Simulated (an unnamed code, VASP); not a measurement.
# NaMgF3 (perovskite NaMgF3): VASP beside the unnamed code

Wanted: the spread between two codes on one cell, functional and k mesh. The cell is generated by rule, not measured, and may not be a known phase. The cell is taken from a series of runs on this material, whose earlier steps may have relaxed, scaled, displaced or heated it; both programs get it as it stands.

Method: plane waves, with VASP 6.6.1 beside it; HSE06, in the unnamed code.

The structure was built from a prototype and need not be the compound's stable phase.

## Step 1: The starting structure

It takes space group Pm-3m (No. 221, cubic). Conventional cell: a = 3.880 Å, b = 3.880 Å, c = 3.880 Å, α = 90.00°, β = 90.00°, γ = 90.00°. Na has 12 F at 2.74 Å nearest. Nearest to Mg lie 6 F at 1.94 Å. Nearest to F lie 2 Mg at 1.94 Å and 4 Na at 2.74 Å. Farther neighbours and most contacts between anions are not listed.

## Step 2: VASP: single point, HSE06

A single point takes one fixed geometry, so differences don't come from the geometry; what else differs is listed under the comparison.

Lines of VASP's logs that name or quote its potential files are left out.

The run reads the wave functions of an earlier VASP run, which isn't shown here.

Contents of INCAR:

```
SYSTEM = NaMgF3
PREC = Accurate
ENCUT = 520
EDIFF = 1E-06
NELM = 100
ISMEAR = 0
SIGMA = 0.01
LREAL = .FALSE.
ALGO = Normal
LHFCALC = .TRUE.
AEXX = 0.25
GGA = PE
HFSCREEN = 0.208
LASPH = .TRUE.
NBANDS = 21
PRECFOCK = Fast
LORBIT = 11
LWAVE = .FALSE.
LCHARG = .FALSE.
KPAR = 8
ISIF = 2
```

Contents of POSCAR:

```
NaMgF3
1.0
    3.8800000000      0.0000000000      0.0000000000
    0.0000000000      3.8800000000      0.0000000000
    0.0000000000      0.0000000000      3.8800000000
Na Mg F
1 1 3
Direct
    0.0000000000      0.0000000000      0.0000000000
    0.5000000000      0.5000000000      0.5000000000
    0.5000000000      0.5000000000      0.0000000000
    0.0000000000      0.5000000000      0.5000000000
    0.5000000000      0.0000000000      0.5000000000
```

Contents of KPOINTS:

```
Automatic mesh
0
Gamma
6 6 6
0 0 0
```

The projector-augmented-wave data sets are Na_pv, Mg and F (PBE family, release 64).

Run with:

```
$ mpirun -np 8 vasp_std
```

Numbers of over 12 decimals in the logs are rounded to 6 here.

What it wrote:

```text
[banner, memory and clock lines left out]
running    8 mpi-ranks, on    1 nodes
 distrk:  each k-point on    1 cores,    8 groups
 distr:  one band on    1 cores,    1 groups

 POSCAR found type information on POSCAR NaMgF
 POSCAR found :  3 types and       5 ions
|                                                                             |
|           W    W    AA    RRRRR   N    N  II  N    N   GGGG   !!!           |
|           W    W   A  A   R    R  NN   N  II  NN   N  G    G  !!!           |
|           W    W  A    A  R    R  N N  N  II  N N  N  G       !!!           |
|           W WW W  AAAAAA  RRRRR   N  N N  II  N  N N  G  GGG   !            |
|           WW  WW  A    A  R   R   N   NN  II  N   NN  G    G                |
|           W    W  A    A  R    R  N    N  II  N    N   GGGG   !!!           |
|                                                                             |
|     For optimal performance we recommend to set                             |
|       NCORE = 2 up to number-of-cores-per-socket                            |
|     NCORE specifies how many cores store one orbital (NPAR=cpu/NCORE).      |
|     This setting can greatly improve the performance of VASP for DFT.       |
|     The default, NCORE=1 might be grossly inefficient on modern             |
|     multi-core architectures or massively parallel machines. Do your        |
|     Unfortunately you need to use the default for GW and RPA                |
|     calculations (for HF NCORE is supported but not extensively tested      |
|     yet).                                                                   |
|                                                                             |

 LDA part: xc-table for (Slater+PW92), standard interpolation
 found WAVECAR, reading the header
 POSCAR, INCAR and KPOINTS ok, starting setup
 FFT: planning ... GRIDC
 FFT: planning ... GRID_SOFT
 FFT: planning ... GRID
 reading WAVECAR
 the WAVECAR file was read successfully
 initial charge from wavefunction
 entering main loop
       N       E                     dE             d eps       ncg     rms          rms(c)
DAV:   1    -0.293954548006E+02   -0.29395E+02   -0.54142E-01   840   0.693E+00    0.578E-01
DAV:   2    -0.293935230350E+02    0.19318E-02   -0.20855E-02  1038   0.150E+00    0.330E-01
DAV:   3    -0.293913601854E+02    0.21628E-02   -0.63902E-03  1032   0.703E-01    0.219E-01
DAV:   4    -0.293911155427E+02    0.24464E-03   -0.47198E-04  1003   0.196E-01    0.144E-01
DAV:   5    -0.293909513055E+02    0.16424E-03   -0.79878E-05   970   0.105E-01    0.789E-02
DAV:   6    -0.293909007021E+02    0.50603E-04   -0.27558E-05  1022   0.763E-02    0.433E-02
DAV:   7    -0.293908832989E+02    0.17403E-04   -0.56178E-06  1008   0.523E-02    0.255E-02
DAV:   8    -0.293908772693E+02    0.60295E-05   -0.27332E-06   869   0.353E-02    0.155E-02
DAV:   9    -0.293908754284E+02    0.18409E-05   -0.15470E-06   803   0.225E-02    0.943E-03
DAV:  10    -0.293908748875E+02    0.54093E-06   -0.90241E-07   780   0.139E-02
   1 F= -.29390875E+02 E0= -.29390875E+02  d E =-.967629E-77
```

From OUTCAR (step 2):

```text
ion  position               nearest neighbor table
   1  0.000  0.000  0.000-
   2  0.500  0.500  0.500-   3 1.94   4 1.94   5 1.94   3 1.94   5 1.94   4 1.94
   3  0.500  0.500  0.000-   2 1.94   2 1.94
   4  0.000  0.500  0.500-   2 1.94   2 1.94
   5  0.500  0.000  0.500-   2 1.94   2 1.94

  LATTYP: Found a simple cubic cell.
 ALAT       =     3.8800000000

 Subroutine GETGRP returns: Found 48 space group operations
 (whereof 48 operations were pure point group operations)

The static configuration has the point symmetry O_h .

 Found     20 irreducible k-points:

   k-points           NKPTS =     20   k-points in BZ     NKDIM =    216   number of bands    NBANDS=     21

   dimension x,y,z NGX =    30 NGY =   30 NGZ =   30
   dimension x,y,z NGXF=    60 NGYF=   60 NGZF=   60

   ENCUT  =  520.0 eV  38.22 Ry    6.18 a.u.   7.21  7.21  7.21*2*pi/ulx,y,z

   NELECT =      30.0000    total number of electrons

 k-points in reciprocal lattice and weights: Automatic mesh
   0.00000000  0.00000000  0.00000000       0.005
   0.16666667  0.00000000  0.00000000       0.028
   0.33333333  0.00000000  0.00000000       0.028
   0.50000000  0.00000000  0.00000000       0.014
   0.16666667  0.16666667  0.00000000       0.056
   0.33333333  0.16666667  0.00000000       0.111
   0.50000000  0.16666667  0.00000000       0.056
   0.33333333  0.33333333  0.00000000       0.056
   0.50000000  0.33333333  0.00000000       0.056
[...]
0.50000000  0.50000000  0.33333333       0.028
   0.50000000  0.50000000  0.50000000       0.005

  exchange ACFDT corr.  =         0.00000000  see jH, gK, PRB 81, 115126

 average (electrostatic) potential at core
       1 -41.2605       2 -33.4270       3 -70.2085       4 -70.2085       5 -70.2085

 E-fermi :  -2.9338

 k-point     1 :       0.0000    0.0000    0.0000
  band No.  band energies     occupation
    ...
     11      -3.7979      2.00000
     12      -3.7979      2.00000
     13      -3.5193      2.00000
     14      -3.5193      2.00000
     15      -3.5193      2.00000
     16       5.2822      0.00000
     17      12.8914      0.00000
     18      12.8914      0.00000
     19      13.3199      0.00000
     20      15.3664      0.00000
    ...

 k-point     2 :       0.1667    0.0000    0.0000
  band No.  band energies     occupation
    ...
     11      -3.8657      2.00000
     12      -3.8526      2.00000
     13      -3.8086      2.00000
     14      -3.5658      2.00000
     15      -3.5658      2.00000
     16       5.7579      0.00000
     17      12.0039      0.00000
     18      13.2483      0.00000
     19      13.5894      0.00000
     20      15.0139      0.00000
    ...

 k-point     3 :       0.3333    0.0000    0.0000
  band No.  band energies     occupation
    ...
     11      -4.0776      2.00000
     12      -4.0776      2.00000
     13      -3.9597      2.00000
     14      -3.6117      2.00000
     15      -3.6117      2.00000
     16       6.9736      0.00000
     17      10.3717      0.00000
     18      14.0637      0.00000
     19      14.4011      0.00000
     20      14.6657      0.00000
    ...

  Total        0.5237533      0.5237533      0.5237533      0.0000000     -0.0000000      0.0000000
  in kB       14.3662085     14.3662085     14.3662085      0.0000000     -0.0000000      0.0000000
  external PRESSURE =      14.3662085 kB  Pullay stress =       0.0000000 kB

  energy-cutoff  :      520.00
  volume of cell :       58.41
      direct lattice vectors                 reciprocal lattice vectors
     3.880000000  0.000000000  0.000000000     0.257731959  0.000000000  0.000000000
     0.000000000  3.880000000  0.000000000     0.000000000  0.257731959  0.000000000
     0.000000000  0.000000000  3.880000000     0.000000000  0.000000000  0.257731959

 POSITION                                       TOTAL-FORCE (eV/Angst)
 -----------------------------------------------------------------------------------
      0.00000      0.00000      0.00000         0.000000      0.000000      0.000000
      1.94000      1.94000      1.94000         0.000000      0.000000      0.000000
      1.94000      1.94000      0.00000         0.000000      0.000000      0.000000
      0.00000      1.94000      1.94000         0.000000      0.000000      0.000000
      1.94000      0.00000      1.94000         0.000000      0.000000      0.000000
 -----------------------------------------------------------------------------------
    total drift:                               -0.000000     -0.000000     -0.000000

  FREE ENERGIE OF THE ION-ELECTRON SYSTEM (eV)
  ---------------------------------------------------
  free  energy   TOTEN  =       -29.3908748875 eV

  energy  without entropy=      -29.3908748875  energy(sigma->0) =      -29.39087489

 total charge
# of ion       s       p       d       tot
------------------------------------------
    1        0.019   5.969   0.000   5.987
    2        0.134   0.183   0.093   0.410
    3        1.740   4.451   0.000   6.191
    4        1.740   4.451   0.000   6.191
    5        1.740   4.451   0.000   6.191
--------------------------------------------------
tot          5.373  19.504   0.093  24.970

[... 3 further parts left out ...]
```

The run ends at a pressure of 1.44 GPa.

## Step 3: unnamed code: single point, HSE06

The unnamed code runs on its default PAW (the set named soft_2) files.

The same cell, functional and mesh now go to the unnamed code, which takes its cutoff from its data sets.

Contents of input.yaml:

```yaml
crystal:
  lattice:
    - [3.88, 0.0, 0.0]
    - [0.0, 3.88, 0.0]
    - [0.0, 0.0, 3.88]
  atoms:
    - { symbol: Na, position: [0.0, 0.0, 0.0] }
    - { symbol: Mg, position: [0.5, 0.5, 0.5] }
    - { symbol: F, position: [0.5, 0.5, 0.0] }
    - { symbol: F, position: [0.0, 0.5, 0.5] }
    - { symbol: F, position: [0.5, 0.0, 0.5] }
kpoints:
  mp_grid: { grid: [6, 6, 6] }
hamiltonian:
  xc: hse06
scf:
  occupations: { method: fixed }
  convergence: { dr2_threshold: 1.0e-08 }
output:
  eigenvalues: true
checkpoint:
  write: bulk-hse.run
  compress: false
  write_wavefunctions: false
```

Run with:

```
$ dft run input.yaml --threads 4 --pin off --max-ram 12288MiB --backend cpu --events-out ev --progress --plain --runs-dir out
```

What it wrote:

```text
Engine: dft, aarch64-unknown-linux-gnu
Pseudopotentials: kind: paw
Pseudopotential: Na, paw, valence charge 9, recommended cutoff 420 eV (normal), Na.paw
Pseudopotential: Mg, paw, valence charge 10, recommended cutoff 420 eV (normal), Mg.paw
Pseudopotential: F, paw, valence charge 7, recommended cutoff 420 eV (normal), F.paw
Functional definition: HSE06
  parameter a = 0.25
  parameter omega = 0.11/bohr
  exchange = pbe_x - a*pbe_x_sr(omega) + a*exact_x_sr(omega)
  correlation = pbe_c
davidson cushion auto → on  (no smearing: the cushion is to keep the highest requested band from converging to the state above it; pin scf.eigensolver.cushion to override)
Crystal: 5 atoms, lattice volume = 58.411 Å³
Basis set: ecut = 420 eV, 1189 PW (Γ)
Bands: 25, of which v1, the nominal top of the filled ones, is band 20 counted from 1 (19 counted from 0)
Symmetry: 48 space group operations
Space group: Pm-3m (ITA 221), of the structure as read, at distance tolerance 3.9e-5 Å
k-points: 20 of 216
Non-local potential: Na, projectors of the file, l = 0: 3, l = 1: 2, l = 2: 1
Non-local potential: Mg, projectors of the file, l = 0: 3, l = 1: 2, l = 2: 1
Non-local potential: F, projectors of the file, l = 0: 2, l = 1: 2, l = 2: 1
PAW form: soft (Blöchl's): semilocal exchange-correlation on the pseudo side does not see the compensation charge
PAW frozen core: Na, regenerated for the run's functional, and the local potential with it (the file was generated under x = pbe(κ = 0.804, μ = 0.219515), c = pbe(β = 0.066725))
PAW frozen core: Mg, regenerated for the run's functional, and the local potential with it (the file was generated under x = pbe(κ = 0.804, μ = 0.219515), c = pbe(β = 0.066725))
PAW frozen core: F, regenerated for the run's functional, and the local potential with it (the file was generated under x = pbe(κ = 0.804, μ = 0.219515), c = pbe(β = 0.066725))
PAW one-centre angular grid: Na, 110 points (default); XC on 96 Gauss nodes
PAW one-centre angular grid: Mg, 110 points (default); XC on 96 Gauss nodes
PAW one-centre angular grid: F, 110 points (default); XC on 64 Gauss nodes
Initial density: superposition of atomic densities (neutral atoms: chi_scale 0, normalization atom), corrected by the library's trained network
Initial wavefunctions: pseudopotential atomic-orbital guess
Functional: x = pbe(κ = 0.804, μ = 0.219515), c = pbe(β = 0.066725), warm-up for x = pbe(κ = 0.804, μ = 0.219515) + 0.25 (exact − pbe) at short range (hse, ω = 0.207870 Å⁻¹), c = pbe(β = 0.066725); HSE06 as pw.x's `hse` composes it (authors' and Libxc's form: `xc: wpbeh`)
SCF iter   1: F=—  HF=-5842.867235 eV  |F-HF|=—  |Δ(HF+E_count)|=         —  Δρ=7.49e-4  dr2=1.74e-4  ethr=1.77e-3  ⟨swp⟩=2.2  Hψ=3331  notcnv=0
preconditioner: auto → none  [insulator: Δε(μ)=6.182 eV  Ē_g=21.518 eV  n_scr=18 (ndim 8)  ℏωp=26.6 eV  f_vac=0.116]
SCF iter   2: F=-5842.867619 eV  HF=-5842.867526 eV  |F-HF|=9.33e-5  |Δ(HF+E_count)|=   2.90e-4  Δρ=3.77e-4  dr2=3.06e-5  ethr=4.34e-7  ⟨swp⟩=4.9  Hψ=1544  notcnv=0  defer=9
SCF 1 stopped early in 2 iterations: F = -5842.867619 eV  dr2 = 3.06e-5
  greatest PAW one-centre occupation: 1.000 electrons in one spin orbital (limit 2), on the Mg atom at site 1 (counted from 0), in its partial waves of l = 0
Initial density: handed on by an earlier stage of this run
Initial wavefunctions: those handed on with the density
Functional: x = pbe(κ = 0.804, μ = 0.219515) + 0.25 (exact − pbe) at short range (hse, ω = 0.207870 Å⁻¹), c = pbe(β = 0.066725); HSE06 as pw.x's `hse` composes it (authors' and Libxc's form: `xc: wpbeh`)
Exchange kernel: α = 0.2500, screened, ω = 0.2079 Å⁻¹, Wigner–Seitz truncation, v(0) = 1046.6895 eV·Å³, q-mesh 6×6×6, nearest image of the exchange supercell L = 23.28 Å, pair-density grid 20×20×20, without the augmentation charges, whose exchange is taken in its separable form by FFT convolution over the k-point mesh (sized by the pseudopotential files, 25×25×25 at the most), smooth part of the exact exchange by density-matrix convolution
Frozen-core exchange: fock
SCF iter   1: F=—  HF=-5843.003884 eV  |F-HF|=—  |Δ(HF+E_count)|=         —  Δρ=8.72e-3  dr2=3.95e-2  ethr=7.65e-7  ⟨swp⟩=6.2  Hψ=2382  notcnv=0
preconditioner: auto → none  [insulator: Δε(μ)=8.479 eV  Ē_g=24.590 eV  n_scr=18 (ndim 8)  ℏωp=26.6 eV  f_vac=0.116]
SCF iter   2: F=—  HF=-5842.991142 eV  |F-HF|=—  |Δ(HF+E_count)|=   1.27e-2  Δρ=4.89e-3  dr2=4.30e-3  ethr=7.65e-7  ⟨swp⟩=4.7  Hψ=1961  notcnv=0
SCF iter   3: F=—  HF=-5842.998225 eV  |F-HF|=—  |Δ(HF+E_count)|=   7.08e-3  Δρ=1.97e-3  dr2=1.59e-3  ethr=7.65e-7  ⟨swp⟩=4.0  Hψ=1676  notcnv=0
SCF iter   4: F=—  HF=-5842.997723 eV  |F-HF|=—  |Δ(HF+E_count)|=   5.02e-4  Δρ=5.56e-4  dr2=1.26e-4  ethr=7.65e-7  ⟨swp⟩=3.0  Hψ=1528  notcnv=0
SCF iter   5: F=—  HF=-5842.997830 eV  |F-HF|=—  |Δ(HF+E_count)|=   1.08e-4  Δρ=2.85e-4  dr2=3.43e-5  ethr=2.65e-7  ⟨swp⟩=3.2  Hψ=1221  notcnv=0
iter 6 solved again at ethr=5.39e-10 eV; its pass at ethr=7.87e-8 eV (dr2=2.16e-7 eV) is discarded
SCF iter   6: F=-5842.997820 eV  HF=-5842.997820 eV  |F-HF|=2.99e-8  |Δ(HF+E_count)|=   1.03e-5  Δρ=3.03e-5  dr2=3.07e-6  ethr=5.39e-10  ⟨swp⟩=4.0  Hψ=2688  notcnv=0  defer=1
SCF 2 stopped early in 6 iterations: F = -5842.997820 eV  dr2 = 3.07e-6
hybrid outer 1: dexx = +9.080e-3 eV, tail = 6.68e-5 eV
Exchange kernel: α = 0.2500, screened, ω = 0.2079 Å⁻¹, Wigner–Seitz truncation, v(0) = 1046.6895 eV·Å³, q-mesh 6×6×6, nearest image of the exchange supercell L = 23.28 Å, pair-density grid 20×20×20, without the augmentation charges, whose exchange is taken in its separable form by FFT convolution over the k-point mesh (sized by the pseudopotential files, 25×25×25 at the most), smooth part of the exact exchange by density-matrix convolution
Frozen-core exchange: fock
SCF iter   1: F=—  HF=-5842.997958 eV  |F-HF|=—  |Δ(HF+E_count)|=         —  Δρ=6.96e-5  dr2=1.30e-6  ethr=8.35e-7  ⟨swp⟩=2.4  Hψ=1109  notcnv=0
preconditioner: auto → none  [insulator: Δε(μ)=8.384 eV  Ē_g=24.505 eV  n_scr=18 (ndim 8)  ℏωp=26.6 eV  f_vac=0.138]
iter 2 solved again at ethr=2.00e-10 eV; its pass at ethr=2.89e-9 eV (dr2=8.01e-8 eV) is discarded
SCF iter   2: F=—  HF=-5842.997957 eV  |F-HF|=—  |Δ(HF+E_count)|=   4.92e-7  Δρ=2.40e-5  dr2=1.06e-7  ethr=2.00e-10  ⟨swp⟩=2.0  Hψ=2760  notcnv=0
SCF iter   3: F=—  HF=-5842.997958 eV  |F-HF|=—  |Δ(HF+E_count)|=   4.07e-7  Δρ=8.59e-6  dr2=1.45e-8  ethr=2.00e-10  ⟨swp⟩=4.1  Hψ=1673  notcnv=0
SCF iter   4: F=-5842.997958 eV  HF=-5842.997958 eV  |F-HF|=1.16e-9  |Δ(HF+E_count)|=   9.40e-9  Δρ=2.26e-6  dr2=1.33e-9  ethr=3.45e-11  ⟨swp⟩=3.0  Hψ=1373  notcnv=0
SCF 3 converged in 4 iterations: F = -5842.997958 eV  dr2 = 1.33e-9
hybrid outer 2: dexx = +3.994e-7 eV, tail = 3.88e-8 eV, Δε = 2.49e-3 eV (about 1.13e-4 eV left of the loop's levels)
hybrid SCF converged: 2 outer / 10 inner (+2 warm-up), last move |dexx| = 3.99e-7 eV, tail = 3.88e-8 eV
Stability not checked: this state was not tested for a lower state beside it, because the functional holds exact exchange (a hybrid, or Hartree-Fock), whose exchange loop this test does not read (fock_operator; see scf.lower_state_search)
Free energy (F): -5842.997958 eV
Frozen-core exchange: fock
Harris-Foulkes:  -5842.997958 eV  (|F-HF|=1.16e-9)
Internal energy: -5842.997958 eV  (E = F + TS)
E sigma→0 (E₀):  -5842.997958 eV
Fermi energy:    0.293784 eV
--- Per-component energies (eV) ---
  E_band       = -759.267199
  E_kinetic    = 829.576598
  E_local      = -4436.211539  (includes V_loc(G=0)·N_el)
  E_nonlocal   = 425.830229
  E_hartree    = 1602.946090
  E_xc         = -249.416804
  E_vxc        = -317.274869  (∫ρ·V_xc dr)
  E_exx        = -175.421533  (= α·E_x^exact, valence–valence)
  E_paw        = -1044.226131  (= ΣΔE_a)
  E_vpaw       = -116.244933  (= ΣTr[D̂ρ^β])
  E_aug_tail   = 0.005944  (compensation charges beyond the density's cutoff)
  E_ewald      = -2795.921425
  E_core_change = -0.159387  (= ΣΔE_core)
  E_smearing   = -0.000000  (= −TS)
  E_closure    = -0.000000  (closes the sum)
  Σ components = -5842.997958   (vs F -5842.997958, Δ=9.09e-13)
--- Band table (eV; the first three rows and the last of 20) ---
  k-point 0: bands = [... 16 lower, -0.4408, -0.1622, -0.1622, -0.1622, 8.6767, 16.2422, 16.2422, 16.7904, ... 1 higher]
  k-point 1: bands = [... 16 lower, -0.4951, -0.4502, -0.2086, -0.2086, 9.1507, 15.3773, 16.5976, 17.0401, ... 1 higher]
  k-point 2: bands = [... 16 lower, -0.7186, -0.6023, -0.2545, -0.2545, 10.3635, 13.7560, 17.4085, 17.8418, ... 1 higher]
  k-point 19: bands = [... 16 lower, -0.9248, 0.2938, 0.2938, 0.2938, 13.1038, 15.9464, 15.9464, 15.9464, ... 1 higher]
```

Wall time 11 s (4 threads of Arm Neoverse V1, shared host); peak memory 1.9 GiB.

The column dr2 measures how far the density is from self-consistency, as an energy; F and HF (Harris–Foulkes) agree once it is small.

## Step 4: Comparison

Known differences besides the potentials themselves: exact exchange at q = 0 is treated differently, which shows on coarse meshes; VASP keeps PBE cores, the unnamed code makes them for the functional; fixed occupations in the unnamed code, narrow Gaussian smearing in VASP; the data sets hold 40 valence electrons in the unnamed code (on its default PAW (the set named soft_2) files) and 30 in VASP; the cutoff is 420 eV in the unnamed code and 520 eV in VASP; VASP takes a coarser grid for exact exchange (PRECFOCK = Fast). Total energies have different zeros and are not compared.

Compared:

| quantity | unnamed code | VASP | difference |
| --- | --- | --- | --- |
| gap on the k mesh (eV) | 8.383 | 8.345 | +0.037 |

A gap on the mesh is an upper bound, since the band edges may lie between its points.

## Step 5: Outcome

```yaml
difference_in_gap_on_the_k_mesh_single_point_hse06: 0.037 eV
```

The difference in gap on the k mesh is 0.037 eV (single point, HSE06), within the 0.08 eV picked in this series as the mark of a large difference. The data sets hold unlike numbers of valence electrons (40 in the unnamed code and 30 in VASP), so part of the differences may come from the potentials. How closely two codes agree says nothing of how well the functional describes the real material.

[Lines on the potential files, build, host, timing and source positions are cut from VASP's logs without a mark.]

[Logs are printed without paths, hosts, clocks, repeated set-up lines and the standing remarks that a program may print on its own settings, such as how far it seeks lower states.]

[Hosts, paths, dates, database ids (printed as entryN), source tags and the programs' standing remarks are cut or masked in the printed files.]

[VASP runs that did not converge can be left out without a line of their own.]
